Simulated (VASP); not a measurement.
# TiCuS2 (R-3m) in VASP: further runs

The runs below take TiCuS2 through single point, with PBE+U.

All numbers are computed with VASP 6.6.1; they aren't measurements. Logs are shortened: lines on timing, memory, paths and dates and some standing lists are left out, and cuts for length are marked.

### Step 1. The cell of the first run

Symmetry: R-3m, No. 166, trigonal system. Conventional cell: a = 3.621 Å, b = 3.621 Å, c = 19.716 Å, α = 90.00°, β = 90.00°, γ = 120.00°. Cu (site symmetry -3m) has 6 S at 2.87 Å and 6 Cu at 3.62 Å and 6 Ti at 3.89 Å within 3.9 Å. Ti (site symmetry -3m) has 6 S at 2.47 Å within 3.3 Å. Within 3.4 Å of S (site symmetry 3m) lie 3 Ti at 2.47 Å and 3 Cu at 2.87 Å and 3 S at 3.36 Å.

### Step 2. Single point, PBE+U, collinear spin

INCAR reads:

```
PREC = Accurate ; ENCUT = 520
EDIFF = 1E-6 ; ISMEAR = 0
SIGMA = 0.05 ; LREAL = F
LASPH = T ; NELM = 150
ALGO = Normal ; ISIF = 2
LWAVE = F ; LCHARG = T
ISPIN = 2 ; MAGMOM = 0 1 0 0
LORBIT = 11 ; LMAXMIX = 4
LDAU = T ; LDAUTYPE = 2
LDAUL = -1 2 -1 ; LDAUU = 0 8 0
LDAUJ = 0 0 0 ; LDAUPRINT = 1
GGA = PE ; LELF = T
LVHAR = T ; NBANDS = 30
```

KPOINTS reads:

```
Automatic mesh
0
Gamma
  6 6 6
```

POSCAR reads:

```
TiCuS2
1.0
    1.8103152200      1.0451859800      6.5721350700
   -1.8103152200      1.0451859800      6.5721350700
    0.0000000000     -2.0903719600      6.5721350700
Cu Ti S
1 1 2
Direct
    0.5000000000      0.5000000000      0.5000000000
    0.0000000000      0.0000000000      0.0000000000
    0.2667000000      0.2667000000      0.2667000000
    0.7333000000      0.7333000000      0.7333000000
```

Potentials or basis: VASP PAW PBE potentials, release 64 (Cu, Ti_sv, S).

Started as:

```sh
cat potpaw_PBE.64/Cu/POTCAR potpaw_PBE.64/Ti_sv/POTCAR potpaw_PBE.64/S/POTCAR > POTCAR
mpirun -np 1 vasp_std > vasp.out
```

OUTCAR:

```text
PREC = Accurate
   ENCUT = 520
   EDIFF = 1E-6
   ISMEAR = 0
   LREAL = F
   LASPH = T
   NELM = 150
   ISIF = 2
   ISPIN = 2
   LORBIT = 11
   GGA = PE

 ion  position               nearest neighbor table
   1  0.500  0.500  0.500-
   2  0.000  0.000  0.000-   4 2.47   4 2.47   3 2.47   3 2.47   4 2.47   3 2.47
   3  0.267  0.267  0.267-   2 2.47   2 2.47   2 2.47
   4  0.733  0.733  0.733-   2 2.47   2 2.47   2 2.47

  LATTYP: Found a trigonal (rhomboedric) cell.
 ALAT       =     6.8965653993
 COS(alpha) =     0.8621925542

  Lattice vectors:

 A1 = (   1.8103152200,   1.0451859800,   6.5721350700)
 A2 = (  -1.8103152200,   1.0451859800,   6.5721350700)
 A3 = (   0.0000000000,  -2.0903719600,   6.5721350700)

Analysis of symmetry for initial positions (statically):
=====================================================================
 Subroutine PRICEL returns:
 Original cell was already a primitive cell.

 Routine SETGRP: Setting up the symmetry group for a
 trigonal (rhombohedral) supercell.

 Subroutine GETGRP returns: Found 12 space group operations
 (whereof 12 operations were pure point group operations)
 out of a pool of 12 trial point group operations.

The static configuration has the point symmetry D_3d.

Analysis of symmetry for dynamics (positions and initial velocities):
=====================================================================
 Subroutine PRICEL returns:
 Original cell was already a primitive cell.

 Routine SETGRP: Setting up the symmetry group for a
 trigonal (rhombohedral) supercell.

 Subroutine GETGRP returns: Found 12 space group operations
 (whereof 12 operations were pure point group operations)
 out of a pool of 12 trial point group operations.

The dynamic configuration has the point symmetry D_3d.

Analysis of structural, dynamic, and magnetic symmetry:
=====================================================================
 Subroutine PRICEL returns:
 Original cell was already a primitive cell.

 Routine SETGRP: Setting up the symmetry group for a
 trigonal (rhombohedral) supercell.

 Subroutine GETGRP returns: Found 12 space group operations
 (whereof 12 operations were pure point group operations)
 out of a pool of 12 trial point group operations.

The overall configuration has the point symmetry D_3d.

 Subroutine INISYM returns: Found 12 space group operations
 (whereof 12 operations are pure point group operations),
 and found     1 'primitive' translations

----------------------------------------------------------------------------------------

                                     Primitive cell

  volume of cell :      74.6115

  direct lattice vectors                    reciprocal lattice vectors
     1.810315220  1.045185980  6.572135070     0.276194993  0.159461254  0.050719185
    -1.810315220  1.045185980  6.572135070    -0.276194993  0.159461254  0.050719185
     0.000000000 -2.090371960  6.572135070     0.000000000 -0.318922507  0.050719185

  length of vectors
     6.896565399  6.896565399  6.896565399     0.322930335  0.322930335  0.322930335

  position of ions in fractional coordinates (direct lattice)
     0.500000000  0.500000000  0.500000000
     0.000000000  0.000000000  0.000000000
     0.266700000  0.266700000  0.266700000
     0.733300000  0.733300000  0.733300000

  ion indices of the primitive-cell ions
   primitive index   ion index
                 1           1
[... 78 lines left out ...]
   NSW    =      0    number of steps for IOM
   IBRION =     -1    ionic relax: 0-MD 1-quasi-New 2-CG
   NFREE  =      0    steps in history (QN), initial steepest desc. (CG)
   ISIF   =      2    stress and relaxation
   ISYM   =      2    0-nonsym 1-usesym 2-fastsym
   POTIM  = 0.5000    time-step for ionic-motion
   TEBEG  =    0.0;   TEEND  =   0.0 temperature during run
   PSTRESS=    0.0 pullay stress
   NELECT =      35.0000    total number of electrons
   NUPDOWN=      -1.0000    fix difference up-down
   EMIN   =  10.00;   EMAX   =-10.00  energy-range for DOS
   EFERMI =   0.00;   METHOD = LEGACY
   ISMEAR =     0;   SIGMA  =   0.05  broadening in eV -4-tet -1-fermi 0-gaus
   EFERMI_NEDOS =   21; number of points for ismear=-14 and -15
   IALGO  =     38    algorithm
   IMIX   =      4    mixing-type and parameters
     AMIX     =   0.40;   BMIX     =  1.00
     AMIX_MAG =   1.60;   BMIX_MAG =  1.00
  volume/ion in A,a.u.               =      18.65       125.88
  Fermi-wavevector in a.u.,A,eV,Ry     =   1.272025  2.403779 22.014877  1.618048
  Thomas-Fermi vector in A             =   2.404926
   LORBIT       =     11    0 simple, 1 ext, 2 COOP (PROOUT), +10 PAW based schemes
 LDA+U is selected, type is set to LDAUTYPE =  2
   angular momentum for each species LDAUL =    -1    2   -1
   U (eV)           for each species LDAUU =   0.0  8.0  0.0
   J (eV)           for each species LDAUJ =   0.0  0.0  0.0
   GGA     = PE    functional components
   LHFCALC =     F    Hartree Fock is set to
   AEXX    =    0.0000 exact exchange contribution
   IVDW    =     0    specifies the selected vdW correction
   LEPSILON=     F    determine dielectric tensor
   LRPA    =     F    only Hartree local field effects (RPA)
 spin polarized calculation
 Gauss-broadening in eV      SIGMA  =   0.05
  energy-cutoff  :      520.00
  volume of cell :       74.61
 maximum number of plane-waves:      2028
 NGX is ok and might be reduce to    54
   NGX = 25   NGY = 25   NGZ = 25

atom =   2  type =  2  l = 2

 onsite density matrix

spin component  1

  0.1739  0.0000 -0.0000 -0.1467  0.0000
  0.0000  0.5069 -0.0000  0.0000 -0.1467
 -0.0000 -0.0000  0.0343 -0.0000  0.0000
 -0.1467  0.0000 -0.0000  0.5069 -0.0000
  0.0000 -0.1467  0.0000 -0.0000  0.1739

spin component  2

  0.0689 -0.0000 -0.0000  0.0514  0.0000
 -0.0000  0.0826  0.0000 -0.0000  0.0514
 -0.0000  0.0000  0.0235 -0.0000  0.0000
  0.0514 -0.0000 -0.0000  0.0826  0.0000
  0.0000  0.0514  0.0000  0.0000  0.0689

 occupancies and eigenvectors

  o =  0.0235  v =  0.0000  0.0000  0.0000  0.0000  0.0000  0.0000  0.0000  1.0000  0.0000 -0.0000      0.0000  0.0000  0.0000  0.0000  0.0000  0.0000  0.0000  0.0000  0.0000  0.0000
  o =  0.0239  v =  0.0000  0.0000  0.0000  0.0000  0.0000 -0.7524  0.0000 -0.0000  0.6587  0.0000      0.0000  0.0000  0.0000  0.0000  0.0000  0.0000  0.0000  0.0000  0.0000  0.0000
  o =  0.0239  v =  0.0000  0.0000  0.0000  0.0000  0.0000  0.0000 -0.6587  0.0000 -0.0000  0.7524      0.0000  0.0000  0.0000  0.0000  0.0000  0.0000  0.0000  0.0000  0.0000  0.0000
  o =  0.0343  v =  0.0000  0.0000 -1.0000  0.0000  0.0000  0.0000  0.0000  0.0000  0.0000  0.0000      0.0000  0.0000  0.0000  0.0000  0.0000  0.0000  0.0000  0.0000  0.0000  0.0000
  o =  0.1185  v = -0.9355  0.0000 -0.0000 -0.3534  0.0000  0.0000  0.0000  0.0000  0.0000  0.0000      0.0000  0.0000  0.0000  0.0000  0.0000  0.0000  0.0000  0.0000  0.0000  0.0000
  o =  0.1185  v =  0.0000  0.3534  0.0000  0.0000  0.9355  0.0000  0.0000  0.0000  0.0000  0.0000      0.0000  0.0000  0.0000  0.0000  0.0000  0.0000  0.0000  0.0000  0.0000  0.0000
  o =  0.1276  v =  0.0000  0.0000  0.0000  0.0000  0.0000  0.6587  0.0000 -0.0000  0.7524  0.0000      0.0000  0.0000  0.0000  0.0000  0.0000  0.0000  0.0000  0.0000  0.0000  0.0000
  o =  0.1276  v =  0.0000  0.0000  0.0000  0.0000  0.0000  0.0000  0.7524  0.0000 -0.0000  0.6587      0.0000  0.0000  0.0000  0.0000  0.0000  0.0000  0.0000  0.0000  0.0000  0.0000
  o =  0.5624  v = -0.3534  0.0000  0.0000  0.9355 -0.0000  0.0000  0.0000  0.0000  0.0000  0.0000      0.0000  0.0000  0.0000  0.0000  0.0000  0.0000  0.0000  0.0000  0.0000  0.0000
  o =  0.5624  v =  0.0000 -0.9355  0.0000  0.0000  0.3534  0.0000  0.0000  0.0000  0.0000  0.0000      0.0000  0.0000  0.0000  0.0000  0.0000  0.0000  0.0000  0.0000  0.0000  0.0000

 number of electron      35.0000001 magnetization       1.0000373

 Free energy of the ion-electron system (eV)
  ---------------------------------------------------
  ext. energy  EPLUGINS =         0.00000000
  ---------------------------------------------------
  free energy    TOTEN  =       -17.15299082 eV

  energy without entropy =      -17.15040758  energy(sigma->0) =      -17.15169920

 E-fermi :   5.5904     XC(G=0): -10.2443

 val. band max:        5.5731382025   @ k =  -0.1667   0.5000   0.1667
 cond. band min:       5.5995576554   @ k =   0.3333   0.1667   0.1667
 fundamental gap:      0.0264194529
 Fermi energy:         5.5903918935

 spin component 1

 k-point     1 :       0.0000    0.0000    0.0000
  band No.  band energies     occupation
      1     -53.0710      1.00000
      2     -29.2964      1.00000
      3     -29.2964      1.00000
      4     -29.2522      1.00000
      5      -8.2694      1.00000
      6      -6.8118      1.00000
[... 1529 lines left out ...]
     28      14.9371      0.00000
     29      15.6980      0.00000

 [... further k-points ...]

 [bands above 29 left out]

------------------------ aborting loop because EDIFF is reached ----------------------------------------

  FORCE on cell =-STRESS in cart. coord.  units (eV):
  Direction    XX          YY          ZZ          XY          YZ          ZX
  --------------------------------------------------------------------------------------
  -------------------------------------------------------------------------------------
  Total        2.1060073      2.1060073      0.4150511      0.0000000      0.0000000     -0.0000000
  in kB       45.2235798     45.2235798      8.9126451      0.0000000      0.0000000     -0.0000000
  external PRESSURE =      33.1199349 kB  Pullay stress =       0.0000000 kB

 VOLUME and BASIS-vectors are now :
 -----------------------------------------------------------------------------
  energy-cutoff  :      520.00
  volume of cell :       74.61
      direct lattice vectors                 reciprocal lattice vectors
     1.810315220  1.045185980  6.572135070     0.276194993  0.159461254  0.050719185
    -1.810315220  1.045185980  6.572135070    -0.276194993  0.159461254  0.050719185
     0.000000000 -2.090371960  6.572135070     0.000000000 -0.318922507  0.050719185

 POSITION                                       TOTAL-FORCE (eV/Angst)
 -----------------------------------------------------------------------------------
      0.00000      0.00000      9.85820         0.000000     -0.000000     -0.000000
      0.00000      0.00000      0.00000         0.000000      0.000000     -0.000000
      0.00000      0.00000      5.25837         0.000000     -0.000000     -2.506513
      0.00000      0.00000     14.45804         0.000000      0.000000      2.506513
 -----------------------------------------------------------------------------------
    total drift:                                0.000000      0.000000      0.000000

  FREE ENERGIE OF THE ION-ELECTRON SYSTEM (eV)
  ---------------------------------------------------
  free  energy   TOTEN  =       -17.1529908205 eV

  energy  without entropy=      -17.1504075797  energy(sigma->0) =      -17.15169920

 total charge

# of ion       s       p       d       tot
------------------------------------------
    1        0.202   0.105   9.376   9.683
    2        2.185   6.159   1.705  10.049
    3        1.333   2.439   0.000   3.772
    4        1.333   2.439   0.000   3.772
--------------------------------------------------
tot          5.052  11.142  11.081  27.276

 magnetization (x)

# of ion       s       p       d       tot
------------------------------------------
    1        0.019  -0.001  -0.040  -0.023
    2        0.015   0.007   1.064   1.086
    3       -0.003  -0.103   0.000  -0.106
    4       -0.003  -0.103   0.000  -0.106
--------------------------------------------------
tot          0.028  -0.201   1.023   0.850
```

Wall time 16 min (1 thread of Intel Xeon Platinum 8259CL at 2.50GHz (Skylake/Cascade Lake), shared host); peak memory 0.58 GiB.

What came out:

```
Free energy                                           : -17.1530 eV
Pressure                                              : 3.3 GPa
Largest force                                         : 2.507 eV/Å
Band gap on the k mesh                                : zero (filled and empty bands overlap)
Net moment                                            : 1.00 μB per cell
Site moments                                          : Cu -0.02; Ti +1.09; S -0.11 μB
Valence electrons inside the program's atomic spheres : Cu 9.68; Ti 10.05; S 3.77
```

Forces on the atoms (eV/Å):
```
Cu   0.000  0.000  0.000
Ti   0.000  0.000  0.000
S    0.000  0.000 -2.507
S    0.000  0.000  2.507
```

Stress tensor (GPa, compression positive):
```
4.52 0.00 0.00
0.00 4.52 0.00
0.00 0.00 0.89
```

Eigenvalues of the final occupation matrices:
| site | spin | trace | eigenvalues |
| --- | --- | --- | --- |
| site 2 d | 1 | 1.40 | 0.03 0.12 0.12 0.56 0.56 |
| site 2 d | 2 | 0.33 | 0.02 0.02 0.02 0.13 0.13 |

Caveat: the cell stands under pressure; a cell with one magnetic atom can't hold antiferromagnetic order, which such compounds often take; forces of over 1 eV/Å act on the atoms, so gaps and moduli don't describe the material at rest.

### Step 3. Single point, PBE+U, collinear spin

INCAR reads:

```
  ALGO = Normal
  EDIFF = 1E-6
  ENCUT = 520
  GGA = PE
  ISIF = 2
  ISMEAR = 0
  ISPIN = 2
  LASPH = True
  LCHARG = True
  LDAU = True
  LDAUJ = 0 0 0
  LDAUL = -1 2 -1
  LDAUPRINT = 1
  LDAUTYPE = 2
  LDAUU = 0 8 0
  LELF = True
  LMAXMIX = 4
  LORBIT = 11
  LREAL = False
  LVHAR = True
  LWAVE = False
  MAGMOM = 0 1 0 0
  NBANDS = 30
  NELM = 150
  PREC = Accurate
  SIGMA = 0.05
```

KPOINTS reads:

```
k-points
0
Gamma
  6 6 6
```

POSCAR is that of step 2.

Potentials or basis: VASP PAW PBE potentials, release 64 (Cu, Ti_sv, S).

Started as:

```sh
cat potpaw_PBE.64/Cu/POTCAR potpaw_PBE.64/Ti_sv/POTCAR potpaw_PBE.64/S/POTCAR > POTCAR
mpirun -np 1 vasp_std > vasp.out
```

It took 14 min on 1 thread of Intel Xeon Platinum 8259CL at 2.50GHz (Skylake/Cascade Lake), shared host; peak memory 0.58 GiB.

The run converged. Its results:

| Item | Value |
| --- | --- |
| Free energy | -17.1530 eV |
| Pressure | 3.3 GPa |
| Largest force | 2.507 eV/Å |
| Band gap on the k mesh | zero (filled and empty bands overlap) |
| Net moment | 1.00 μB per cell |
| Site moments | Cu -0.02; Ti +1.09; S -0.11 μB |
| Valence electrons inside the program's atomic spheres | Cu 9.68; Ti 10.05; S 3.77 |

Forces on the atoms (eV/Å):
```
Cu   0.000  0.000  0.000
Ti   0.000  0.000  0.000
S    0.000  0.000 -2.507
S    0.000  0.000  2.507
```

Stress tensor (GPa, compression positive):
```
4.52 0.00 0.00
0.00 4.52 0.00
0.00 0.00 0.89
```

Levels at points of the mesh, in eV from the Fermi level:
Spin up:
```csv
k point,band 14,band 15,band 16,band 17,band 18,band 19,band 20,band 21,band 22,band 23
"(0.00, 0.00, 0.00)",-1.17,-1.17,-0.88,-0.88,-0.87,-0.87,1.19,3.23,4.53,4.53
"(0.50, 0.00, 0.00)",-0.98,-0.89,-0.77,-0.62,-0.62,0.83,2.75,3.29,3.53,3.63
"(0.50, 0.50, 0.00)",-1.06,-1.03,-0.97,-0.54,-0.45,0.98,1.57,3.23,3.43,4.03
"(0.50, 0.50, 0.50)",-1.16,-1.16,-1.13,-1.13,-0.30,-0.30,3.06,3.26,4.35,4.35
```
Spin down:
```
           k point  band 15  band 16  band 17  band 18  band 19  band 20
(0.00, 0.00, 0.00)    -1.09    -1.03    -1.03     1.27     3.41     3.41
(0.50, 0.00, 0.00)    -0.91    -0.82    -0.67     2.42     2.79     3.69
(0.50, 0.50, 0.00)    -0.98    -0.87    -0.47     1.38     2.59     3.29
(0.50, 0.50, 0.50)    -1.18    -0.42    -0.42     3.24     3.37     3.37
```

Eigenvalues of the final occupation matrices:
| site | spin | trace | eigenvalues |
| --- | --- | --- | --- |
| site 2 d | 1 | 1.40 | 0.03 0.12 0.12 0.56 0.56 |
| site 2 d | 2 | 0.33 | 0.02 0.02 0.02 0.13 0.13 |

Caveat: the cell stands under pressure; a cell with one magnetic atom can't hold antiferromagnetic order, which such compounds often take; forces of over 1 eV/Å act on the atoms, so gaps and moduli don't describe the material at rest.
